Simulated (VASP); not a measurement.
Output of a VASP run:

OUTCAR:
```
 ion  position               nearest neighbor table
   1  0.000  0.500  0.500-   2 2.73   3 2.73   4 2.73   3 2.73   4 2.73   2 2.73   4 2.73   4 2.73
                             2 2.73   3 2.73   3 2.73   2 2.73
   2  0.500  0.000  0.500-   1 2.73   3 2.73   4 2.73   3 2.73   4 2.73   1 2.73   3 2.73   3 2.73
                             1 2.73   4 2.73   4 2.73   1 2.73
   3  0.500  0.500  0.000-   1 2.73   2 2.73   4 2.73   1 2.73   2 2.73   2 2.73   4 2.73   2 2.73
                             1 2.73   4 2.73   1 2.73   4 2.73
   4  0.000  0.000  0.000-   1 2.73   2 2.73   3 2.73   1 2.73   2 2.73   1 2.73   3 2.73   1 2.73
                             2 2.73   3 2.73   2 2.73   3 2.73
  LATTYP: Found a simple cubic cell.
 ALAT       =     3.8623352571
 Subroutine PRICEL returns:
 Original cell was already a primitive cell.
 Subroutine GETGRP returns: Found 48 space group operations
The static configuration has the point symmetry O_h .
The dynamic configuration has the point symmetry O_h .
 Subroutine INISYM returns: Found 48 space group operations
 Subroutine IBZKPT returns following result:
 Found     35 irreducible k-points:

 Following reciprocal coordinates:
            Coordinates               Weight
  0.000000  0.000000  0.000000      1.000000
  0.125000  0.000000  0.000000      6.000000
  0.250000  0.000000  0.000000      6.000000
  0.375000  0.000000  0.000000      6.000000
  0.500000  0.000000  0.000000      3.000000
  0.125000  0.125000  0.000000     12.000000
  0.250000  0.125000  0.000000     24.000000
  0.375000  0.125000  0.000000     24.000000
  0.500000  0.125000  0.000000     12.000000
  0.250000  0.250000  0.000000     12.000000
  0.375000  0.250000  0.000000     24.000000
  0.500000  0.250000  0.000000     12.000000
  0.375000  0.375000  0.000000     12.000000
  0.500000  0.375000  0.000000     12.000000
  0.500000  0.500000  0.000000      3.000000
  0.125000  0.125000  0.125000      8.000000
  0.250000  0.125000  0.125000     24.000000
  0.375000  0.125000  0.125000     24.000000
  0.500000  0.125000  0.125000     12.000000
  0.250000  0.250000  0.125000     24.000000
  0.375000  0.250000  0.125000     48.000000
  0.500000  0.250000  0.125000     24.000000
  0.375000  0.375000  0.125000     24.000000
  0.500000  0.375000  0.125000     24.000000
  0.500000  0.500000  0.125000      6.000000
  0.250000  0.250000  0.250000      8.000000
  0.375000  0.250000  0.250000     24.000000
  0.500000  0.250000  0.250000     12.000000
  0.375000  0.375000  0.250000     24.000000
  0.500000  0.375000  0.250000     24.000000
  0.500000  0.500000  0.250000      6.000000
  0.375000  0.375000  0.375000      8.000000
  0.500000  0.375000  0.375000     12.000000
  0.500000  0.500000  0.375000      6.000000
  0.500000  0.500000  0.500000      1.000000
   k-points           NKPTS =     35   k-points in BZ     NKDIM =     35   number of bands    NBANDS=     26
   number of dos      NEDOS =    301   number of ions     NIONS =      4
   total plane-waves  NPLWV =  21952
   dimension x,y,z NGX =    28 NGY =   28 NGZ =   28
   dimension x,y,z NGXF=    56 NGYF=   56 NGZF=   56
   ions per type =               3   1
   PREC   = accura    normal or accurate (medium, high low for compatibility)
   ISTART =      0    job   : 0-new  1-cont  2-samecut
   ICHARG =      2    charge: 1-file 2-atom 10-const
   ISPIN  =      1    spin polarized calculation?
   LNONCOLLINEAR =      F non collinear calculations
   LSORBIT =      F    spin-orbit coupling
   INIWAV =      1    electr: 0-lowe 1-rand  2-diag
   ENCUT  =  480.0 eV  35.28 Ry    5.94 a.u.   6.90  6.90  6.90*2*pi/ulx,y,z
   NELM   =    100;   NELMIN=  2; NELMDL= -5     # of ELM steps
   EDIFF  = 0.1E-06   stopping-criterion for ELM
   LREAL  =      F    real-space projection
   NLSPLINE    = F    spline interpolate recip. space projectors
   LMAXMIX     =    6 max onsite mixed and CHGCAR
   VOSKOWN=      0    Vosko Wilk Nusair interpolation
   EDIFFG = 0.1E-05   stopping-criterion for IOM
   NSW    =      0    number of steps for IOM
   NBLOCK =      1;   KBLOCK =      1    inner block; outer block
...
```

OSZICAR:
```
       N       E                     dE             d eps       ncg     rms          rms(c)
DAV:   1     0.351013573714E+03    0.35101E+03   -0.19468E+04  1844   0.248E+03
DAV:   2     0.151963137680E+02   -0.33582E+03   -0.32701E+03  1830   0.430E+02
DAV:   3    -0.187753337910E+02   -0.33972E+02   -0.32193E+02  2426   0.175E+02
DAV:   4    -0.198097837038E+02   -0.10344E+01   -0.10291E+01  2594   0.340E+01
DAV:   5    -0.198192251840E+02   -0.94415E-02   -0.94373E-02  2634   0.299E+00    0.155E+01
DAV:   6    -0.184947104117E+02    0.13245E+01   -0.36958E+01  2150   0.134E+02    0.893E+00
DAV:   7    -0.167178396328E+02    0.17769E+01   -0.93208E+00  2270   0.995E+01    0.407E+00
DAV:   8    -0.167525160599E+02   -0.34676E-01   -0.65820E-01  2136   0.720E+00    0.292E+00
DAV:   9    -0.167581821097E+02   -0.56660E-02   -0.33294E-01  2812   0.135E+01    0.180E+00
DAV:  10    -0.167251696701E+02    0.33012E-01   -0.16771E-01  2946   0.113E+01    0.196E-01
DAV:  11    -0.167259639126E+02   -0.79424E-03   -0.16501E-02  2632   0.159E+00    0.221E-01
DAV:  12    -0.167258096810E+02    0.15423E-03   -0.35062E-04  2886   0.290E-01    0.890E-02
DAV:  13    -0.167257525900E+02    0.57091E-04   -0.24409E-04  2420   0.157E-01    0.238E-02
DAV:  14    -0.167257525869E+02    0.30914E-08   -0.14853E-05  2122   0.380E-02    0.126E-02
DAV:  15    -0.167257525471E+02    0.39809E-07   -0.61575E-07  2288   0.151E-02
   1 F= -.16725753E+02 E0= -.16725828E+02  d E =0.227307E-03
```

File OUTCAR:
```
------------------------ aborting loop because EDIFF is reached ----------------------------------------
  FORCE on cell =-STRESS in cart. coord.  units (eV):
  Direction    XX          YY          ZZ          XY          YZ          ZX
  --------------------------------------------------------------------------------------
  Total       -5.1735655     -5.1735655     -5.1735655      0.0000000     -0.0000000      0.0000000
  in kB     -143.8635008   -143.8635008   -143.8635008      0.0000000     -0.0000000      0.0000000
  external PRESSURE =    -143.8635008 kB  Pullay stress =       0.0000000 kB
  volume of cell :       57.62
      direct lattice vectors                 reciprocal lattice vectors
     3.862335257  0.000000000  0.000000000     0.258910719  0.000000000  0.000000000
     0.000000000  3.862335257  0.000000000     0.000000000  0.258910719  0.000000000
     0.000000000  0.000000000  3.862335257     0.000000000  0.000000000  0.258910719
  FREE ENERGIE OF THE ION-ELECTRON SYSTEM (eV)
  ---------------------------------------------------
  free  energy   TOTEN  =       -16.7257525471 eV

  energy  without entropy=      -16.7259798536  energy(sigma->0) =      -16.72582832
```
(Selected blocks of OUTCAR.)

POSCAR:
```
Cu3Au
1
    3.8623352571     0.0000000000     0.0000000000
    0.0000000000     3.8623352571     0.0000000000
    0.0000000000     0.0000000000     3.8623352571
Cu Au
3 1
Direct
  0.0000000000   0.5000000000   0.5000000000
  0.5000000000   0.0000000000   0.5000000000
  0.5000000000   0.5000000000   0.0000000000
  0.0000000000   0.0000000000   0.0000000000
```

**Question.** Reconstruct the remaining input files.

**Answer.** One answer among several that fit: the input of the run itself, PBEsol GGA, plane waves, VASP's PBE PAW potentials (set 64).

**INCAR**
```
SYSTEM = Cu3Au
PREC = Accurate
ENCUT = 480
EDIFF = 1E-7
NELM = 100
ALGO = Normal
LREAL = .FALSE.
LASPH = .TRUE.
ISMEAR = 1
SIGMA = 0.1
GGA = PS
LMAXMIX = 6
LWAVE = .FALSE.
LCHARG = .FALSE.
ISIF = 2
```

File KPOINTS:
```
Automatic mesh
0
Gamma
8 8 8
0 0 0
```

POTCAR, in this order: Cu Au (PBE.64 set). Program: vasp_std.

The compound is Cu3Au in the L1_2 structure. This cell was strained or had an atom moved on purpose.
